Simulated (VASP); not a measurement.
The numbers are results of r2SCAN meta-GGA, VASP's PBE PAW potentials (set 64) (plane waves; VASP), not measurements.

The input files of a VASP run:

File KPOINTS:
```
Automatic mesh
0
Gamma
9 9 3
0 0 0
```

POSCAR:
```
C
1
    1.2285685818    -2.1279427126     0.0000000000
    1.2285685818     2.1279427126     0.0000000000
    0.0000000000     0.0000000000     6.9576268276
C
4
Direct
  0.0000000000   0.0000000000   0.2500000000
  0.0000000000   0.0000000000   0.7500000000
  0.3333330000   0.6666670000   0.2500000000
  0.6666670000   0.3333330000   0.7500000000
```

**INCAR**
```
SYSTEM = C
PREC = Accurate
ENCUT = 650
EDIFF = 1E-7
NELM = 100
ALGO = Normal
LREAL = .FALSE.
LASPH = .TRUE.
ISMEAR = 0
SIGMA = 0.05
METAGGA = R2SCAN
LMIXTAU = .TRUE.
LWAVE = .FALSE.
LCHARG = .FALSE.
IBRION = 6
ISIF = 3
NFREE = 2
POTIM = 0.015
NSW = 1
```

POTCAR, in this order: C (PBE.64 set). Program: vasp_std.

The resulting files:

OSZICAR:
```
...
DAV:   5    -0.397495199588E+02   -0.47398E-04   -0.45214E-05  2448   0.719E-02    0.184E-02
DAV:   6    -0.397495305419E+02   -0.10583E-04   -0.86908E-06  2516   0.362E-02    0.841E-03
DAV:   7    -0.397495322777E+02   -0.17358E-05   -0.14189E-06  2456   0.159E-02    0.101E-03
DAV:   8    -0.397495337289E+02   -0.14512E-05   -0.15403E-06  2356   0.128E-02    0.438E-04
DAV:   9    -0.397495338518E+02   -0.12296E-06   -0.15239E-07  2228   0.421E-03    0.307E-04
DAV:  10    -0.397495338457E+02    0.61548E-08   -0.38183E-08  1600   0.231E-03
  15 F= -.39749534E+02 E0= -.39748854E+02  d E =-.135971E-02
       N       E                     dE             d eps       ncg     rms          rms(c)
DAV:   1    -0.397527468956E+02   -0.32130E-02   -0.99495E-01   760   0.910E+00    0.198E-01
DAV:   2    -0.397541912170E+02   -0.14443E-02   -0.95180E-03   980   0.104E+00    0.121E-01
DAV:   3    -0.397502586331E+02    0.39326E-02   -0.28035E-03   820   0.649E-01    0.446E-02
DAV:   4    -0.397530178698E+02   -0.27592E-02   -0.60430E-04   876   0.274E-01    0.160E-02
DAV:   5    -0.397536340147E+02   -0.61614E-03   -0.25354E-04   896   0.186E-01    0.892E-03
DAV:   6    -0.397532055714E+02    0.42844E-03   -0.85956E-05   900   0.110E-01    0.556E-03
DAV:   7    -0.397534362494E+02   -0.23068E-03   -0.25618E-05   900   0.577E-02    0.124E-03
DAV:   8    -0.397534073151E+02    0.28934E-04   -0.22034E-06   924   0.175E-02    0.530E-04
DAV:   9    -0.397534013040E+02    0.60111E-05   -0.75963E-07   904   0.105E-02    0.252E-04
DAV:  10    -0.397534157613E+02   -0.14457E-04   -0.11519E-07   648   0.405E-03    0.645E-05
DAV:  11    -0.397534076669E+02    0.80944E-05   -0.21538E-08   604   0.156E-03    0.403E-05
DAV:  12    -0.397534109536E+02   -0.32867E-05   -0.35190E-09   548   0.631E-04    0.236E-05
DAV:  13    -0.397534091581E+02    0.17955E-05   -0.10310E-09   548   0.359E-04    0.112E-05
DAV:  14    -0.397534095456E+02   -0.38749E-06   -0.27633E-10   540   0.189E-04    0.680E-06
DAV:  15    -0.397534095052E+02    0.40380E-07   -0.57048E-11   532   0.770E-05
  16 F= -.39753410E+02 E0= -.39752730E+02  d E =-.135872E-02
       N       E                     dE             d eps       ncg     rms          rms(c)
DAV:   1    -0.397496166183E+02    0.37929E-02   -0.17160E+00   756   0.119E+01    0.251E-01
DAV:   2    -0.397501218464E+02   -0.50523E-03   -0.12872E-02   848   0.131E+00    0.149E-01
DAV:   3    -0.397474560023E+02    0.26658E-02   -0.70549E-03   772   0.981E-01    0.655E-02
DAV:   4    -0.397531886848E+02   -0.57327E-02   -0.20179E-03   764   0.488E-01    0.239E-02
DAV:   5    -0.397533999162E+02   -0.21123E-03   -0.13192E-04   888   0.138E-01    0.181E-02
DAV:   6    -0.397533196042E+02    0.80312E-04   -0.23497E-05   816   0.627E-02    0.120E-02
DAV:   7    -0.397534071326E+02   -0.87528E-04   -0.36293E-05   852   0.611E-02    0.192E-03
DAV:   8    -0.397534087873E+02   -0.16547E-05   -0.20968E-06   924   0.172E-02    0.137E-03
DAV:   9    -0.397534085267E+02    0.26058E-06   -0.59066E-07   872   0.999E-03    0.356E-04
DAV:  10    -0.397534093222E+02   -0.79552E-06   -0.38871E-07   852   0.745E-03    0.202E-04
DAV:  11    -0.397534093160E+02    0.62771E-08   -0.27330E-08   612   0.195E-03
  17 F= -.39753409E+02 E0= -.39752730E+02  d E =-.135872E-02
       N       E                     dE             d eps       ncg     rms          rms(c)
DAV:   1    -0.397478323410E+02    0.55770E-02   -0.99808E-01  2020   0.964E+00    0.192E-01
DAV:   2    -0.397489187216E+02   -0.10864E-02   -0.11488E-02  2512   0.104E+00    0.132E-01
DAV:   3    -0.397464812625E+02    0.24375E-02   -0.34481E-03  2208   0.689E-01    0.387E-02
DAV:   4    -0.397492977780E+02   -0.28165E-02   -0.20240E-03  2172   0.498E-01    0.200E-02
DAV:   5    -0.397495411802E+02   -0.24340E-03   -0.97097E-05  2488   0.112E-01    0.942E-03
DAV:   6    -0.397495264567E+02    0.14723E-04   -0.22708E-05  2444   0.534E-02    0.157E-03
DAV:   7    -0.397495424079E+02   -0.15951E-04   -0.84723E-06  2416   0.331E-02    0.838E-04
DAV:   8    -0.397495431145E+02   -0.70655E-06   -0.70503E-07  2500   0.894E-03    0.493E-04
DAV:   9    -0.397495409949E+02    0.21196E-05   -0.18658E-06  2332   0.151E-02    0.388E-04
DAV:  10    -0.397495428001E+02   -0.18052E-05   -0.12590E-06  2264   0.126E-02    0.180E-04
DAV:  11    -0.397495428451E+02   -0.45085E-07   -0.26273E-07  2336   0.588E-03
  18 F= -.39749543E+02 E0= -.39748870E+02  d E =-.134645E-02
       N       E                     dE             d eps       ncg     rms          rms(c)
DAV:   1    -0.397484772937E+02    0.10655E-02   -0.12731E+00  2164   0.981E+00    0.322E-01
DAV:   2    -0.397498724322E+02   -0.13951E-02   -0.14776E-02  2512   0.112E+00    0.214E-01
DAV:   3    -0.397472970194E+02    0.25754E-02   -0.44417E-03  2380   0.720E-01    0.800E-02
DAV:   4    -0.397495008224E+02   -0.22038E-02   -0.16276E-03  2420   0.424E-01    0.252E-02
DAV:   5    -0.397495241677E+02   -0.23345E-04   -0.49226E-05  2440   0.760E-02    0.194E-02
DAV:   6    -0.397495416072E+02   -0.17440E-04   -0.90920E-06  2500   0.357E-02    0.952E-03
DAV:   7    -0.397495416544E+02   -0.47182E-07   -0.17896E-06  2436   0.173E-02    0.962E-04
DAV:   8    -0.397495428659E+02   -0.12115E-05   -0.12310E-06  2316   0.114E-02    0.493E-04
DAV:   9    -0.397495429064E+02   -0.40574E-07   -0.20716E-07  2408   0.484E-03
  19 F= -.39749543E+02 E0= -.39748870E+02  d E =-.134643E-02
       N       E                     dE             d eps       ncg     rms          rms(c)
DAV:   1    -0.397514132701E+02   -0.18704E-02   -0.99183E-01   744   0.911E+00    0.196E-01
DAV:   2    -0.397514016224E+02    0.11648E-04   -0.99640E-03   992   0.105E+00    0.121E-01
DAV:   3    -0.397519944498E+02   -0.59283E-03   -0.31966E-03   816   0.687E-01    0.477E-02
DAV:   4    -0.397533280860E+02   -0.13336E-02   -0.61184E-04   860   0.278E-01    0.177E-02
DAV:   5    -0.397531473031E+02    0.18078E-03   -0.26958E-04   896   0.192E-01    0.920E-03
DAV:   6    -0.397535151585E+02   -0.36786E-03   -0.62201E-05   904   0.924E-02    0.572E-03
DAV:   7    -0.397533610600E+02    0.15410E-03   -0.26827E-05   876   0.588E-02    0.123E-03
DAV:   8    -0.397533914367E+02   -0.30377E-04   -0.21158E-06   944   0.172E-02    0.464E-04
DAV:   9    -0.397534028784E+02   -0.11442E-04   -0.10771E-06   884   0.127E-02    0.235E-04
DAV:  10    -0.397533898453E+02    0.13033E-04   -0.15539E-07   776   0.479E-03    0.693E-05
DAV:  11    -0.397533968500E+02   -0.70047E-05   -0.20340E-08   624   0.161E-03    0.389E-05
DAV:  12    -0.397533930021E+02    0.38479E-05   -0.56213E-09   548   0.833E-04    0.162E-05
DAV:  13    -0.397533941857E+02   -0.11836E-05   -0.14149E-09   540   0.424E-04    0.964E-06
DAV:  14    -0.397533942031E+02   -0.17358E-07   -0.16308E-10   528   0.146E-04
  20 F= -.39753394E+02 E0= -.39752715E+02  d E =-.135872E-02
       N       E                     dE             d eps       ncg     rms          rms(c)
DAV:   1    -0.397496621638E+02    0.37320E-02   -0.17143E+00   756   0.119E+01    0.249E-01
DAV:   2    -0.397500202865E+02   -0.35812E-03   -0.12587E-02   844   0.131E+00    0.152E-01
DAV:   3    -0.397519789382E+02   -0.19587E-02   -0.38002E-03   792   0.783E-01    0.109E-01
DAV:   4    -0.397523151530E+02   -0.33621E-03   -0.40894E-04   896   0.257E-01    0.388E-02
DAV:   5    -0.397532159873E+02   -0.90083E-03   -0.10124E-03   772   0.338E-01    0.137E-02
DAV:   6    -0.397533225811E+02   -0.10659E-03   -0.19042E-04   796   0.154E-01    0.118E-02
DAV:   7    -0.397533926315E+02   -0.70050E-04   -0.35115E-05   876   0.627E-02    0.262E-03
DAV:   8    -0.397533934683E+02   -0.83686E-06   -0.20384E-06   900   0.165E-02    0.118E-03
DAV:   9    -0.397533930338E+02    0.43453E-06   -0.10615E-06   824   0.130E-02    0.514E-04
DAV:  10    -0.397533943260E+02   -0.12922E-05   -0.50258E-07   824   0.818E-03    0.112E-04
DAV:  11    -0.397533943366E+02   -0.10613E-07   -0.20101E-08   624   0.170E-03
  21 F= -.39753394E+02 E0= -.39752715E+02  d E =-.135872E-02
```

OUTCAR:
```
------------------------ aborting loop because EDIFF is reached ----------------------------------------
  FORCE on cell =-STRESS in cart. coord.  units (eV):
  Direction    XX          YY          ZZ          XY          YZ          ZX
  --------------------------------------------------------------------------------------
  Total       -0.0394517     -0.0394517     -0.0968979     -0.0000000     -0.0000000      0.0000000
  in kB       -1.7375044     -1.7375036     -4.2675079     -0.0000000     -0.0000000      0.0000000
  external PRESSURE =      -2.5808387 kB  Pullay stress =       0.0000000 kB
  volume of cell :       36.38
      direct lattice vectors                 reciprocal lattice vectors
     1.228568582 -2.127942713  0.000000000     0.406977687 -0.234968732  0.000000000
     1.228568582  2.127942713  0.000000000     0.406977687  0.234968732  0.000000000
     0.000000000  0.000000000  6.957626828     0.000000000  0.000000000  0.143727168
 POSITION                                       TOTAL-FORCE (eV/Angst)
 -----------------------------------------------------------------------------------
      0.00000      0.00000      1.73941         0.000000     -0.000000     -0.256393
      0.00000      0.00000      5.21822        -0.000000     -0.000000     -0.002740
      1.22857      0.70932      1.72441        -0.000000     -0.000000      0.260676
      1.22857     -0.70932      5.21822         0.000000      0.000000     -0.001543
 -----------------------------------------------------------------------------------
    total drift:                               -0.000000      0.000000      0.000445
  FREE ENERGIE OF THE ION-ELECTRON SYSTEM (eV)
  ---------------------------------------------------
  free  energy   TOTEN  =       -39.7533943366 eV

  energy  without entropy=      -39.7520356139  energy(sigma->0) =      -39.75271498

   1 f  =   45.908505 THz   288.451647 2PiTHz 1531.342909 cm-1   189.862237 meV
             X         Y         Z           dx          dy          dz
      0.000000  0.000000  1.739407    -0.499953    0.000000   -0.000000
      0.000000  0.000000  5.218220    -0.499953    0.000000    0.000000
      1.228569  0.709316  1.739407     0.500047   -0.000000   -0.000000
      1.228569 -0.709316  5.218220     0.500047   -0.000000    0.000000

   2 f  =   45.908495 THz   288.451580 2PiTHz 1531.342555 cm-1   189.862194 meV
             X         Y         Z           dx          dy          dz
      0.000000  0.000000  1.739407     0.000000    0.499953   -0.000000
      0.000000  0.000000  5.218220     0.000000    0.499953    0.000000
      1.228569  0.709316  1.739407    -0.000000   -0.500047   -0.000000
      1.228569 -0.709316  5.218220    -0.000000   -0.500047    0.000000

   3 f  =   45.844116 THz   288.047073 2PiTHz 1529.195091 cm-1   189.595942 meV
             X         Y         Z           dx          dy          dz
      0.000000  0.000000  1.739407    -0.500330    0.000000    0.000000
      0.000000  0.000000  5.218220     0.500330   -0.000000    0.000000
      1.228569  0.709316  1.739407     0.499670   -0.000000    0.000000
      1.228569 -0.709316  5.218220    -0.499670    0.000000    0.000000

   4 f  =   45.844105 THz   288.047007 2PiTHz 1529.194738 cm-1   189.595898 meV
             X         Y         Z           dx          dy          dz
      0.000000  0.000000  1.739407     0.000000    0.500330   -0.000000
      0.000000  0.000000  5.218220    -0.000000   -0.500330   -0.000000
      1.228569  0.709316  1.739407    -0.000000   -0.499670    0.000000
      1.228569 -0.709316  5.218220     0.000000    0.499670   -0.000000

   5 f  =   26.528955 THz   166.686338 2PiTHz  884.910676 cm-1   109.714891 meV
             X         Y         Z           dx          dy          dz
      0.000000  0.000000  1.739407     0.000000    0.000000   -0.500272
      0.000000  0.000000  5.218220    -0.000000   -0.000000   -0.500272
      1.228569  0.709316  1.739407    -0.000000   -0.000000    0.499728
      1.228569 -0.709316  5.218220     0.000000   -0.000000    0.499728

   6 f  =   26.387791 THz   165.799378 2PiTHz  880.201947 cm-1   109.131084 meV
             X         Y         Z           dx          dy          dz
      0.000000  0.000000  1.739407     0.000000    0.000000   -0.497453
      0.000000  0.000000  5.218220    -0.000000    0.000000    0.497453
      1.228569  0.709316  1.739407    -0.000000    0.000000    0.502534
      1.228569 -0.709316  5.218220     0.000000    0.000000   -0.502534

   7 f  =    2.822337 THz    17.733265 2PiTHz   94.143023 cm-1    11.672242 meV
             X         Y         Z           dx          dy          dz
      0.000000  0.000000  1.739407    -0.000000   -0.000000   -0.502534
      0.000000  0.000000  5.218220    -0.000000    0.000000    0.502534
      1.228569  0.709316  1.739407    -0.000000    0.000000   -0.497453
      1.228569 -0.709316  5.218220    -0.000000    0.000000    0.497453

   8 f/i=    0.004278 THz     0.026881 2PiTHz    0.142707 cm-1     0.017693 meV
             X         Y         Z           dx          dy          dz
      0.000000  0.000000  1.739407    -0.003829    0.500032    0.000000
      0.000000  0.000000  5.218220    -0.003829    0.500032    0.000000
      1.228569  0.709316  1.739407    -0.003829    0.499939    0.000000
      1.228569 -0.709316  5.218220    -0.003829    0.499939    0.000000

   9 f/i=    0.004278 THz     0.026881 2PiTHz    0.142707 cm-1     0.017693 meV
             X         Y         Z           dx          dy          dz
      0.000000  0.000000  1.739407    -0.500032   -0.003829   -0.000000
      0.000000  0.000000  5.218220    -0.500032   -0.003829   -0.000000
      1.228569  0.709316  1.739407    -0.499939   -0.003829   -0.000000
      1.228569 -0.709316  5.218220    -0.499939   -0.003829   -0.000000

  10 f/i=    0.014417 THz     0.090584 2PiTHz    0.480898 cm-1     0.059624 meV
             X         Y         Z           dx          dy          dz
      0.000000  0.000000  1.739407    -0.000000   -0.000000    0.499728
      0.000000  0.000000  5.218220    -0.000000   -0.000000    0.499728
      1.228569  0.709316  1.739407    -0.000000   -0.000000    0.500272
      1.228569 -0.709316  5.218220    -0.000000   -0.000000    0.500272

  11 f/i=    1.138419 THz     7.152896 2PiTHz   37.973560 cm-1     4.708119 meV
             X         Y         Z           dx          dy          dz
      0.000000  0.000000  1.739407     0.000000    0.499670    0.000000
      0.000000  0.000000  5.218220    -0.000000   -0.499670    0.000000
      1.228569  0.709316  1.739407     0.000000    0.500330    0.000000
      1.228569 -0.709316  5.218220    -0.000000   -0.500330    0.000000

  12 f/i=    1.138419 THz     7.152897 2PiTHz   37.973568 cm-1     4.708120 meV
             X         Y         Z           dx          dy          dz
      0.000000  0.000000  1.739407     0.499670   -0.000000    0.000000
      0.000000  0.000000  5.218220    -0.499670    0.000000    0.000000
      1.228569  0.709316  1.739407     0.500330   -0.000000    0.000000
      1.228569 -0.709316  5.218220    -0.500330    0.000000    0.000000

...
```
(Selected blocks of OUTCAR.)

The compound is C in the graphite structure (AB stacking). It was relaxed first. Modes 11 and 12, in which the layers slide against each other, come out imaginary, though real graphite is stable to this shear. The restoring force is tiny and the 9 9 3 mesh is coarse for a semimetal, so don't read them as an instability without a test on denser meshes. Modes 8 to 10 are the acoustic ones, zero but for noise.
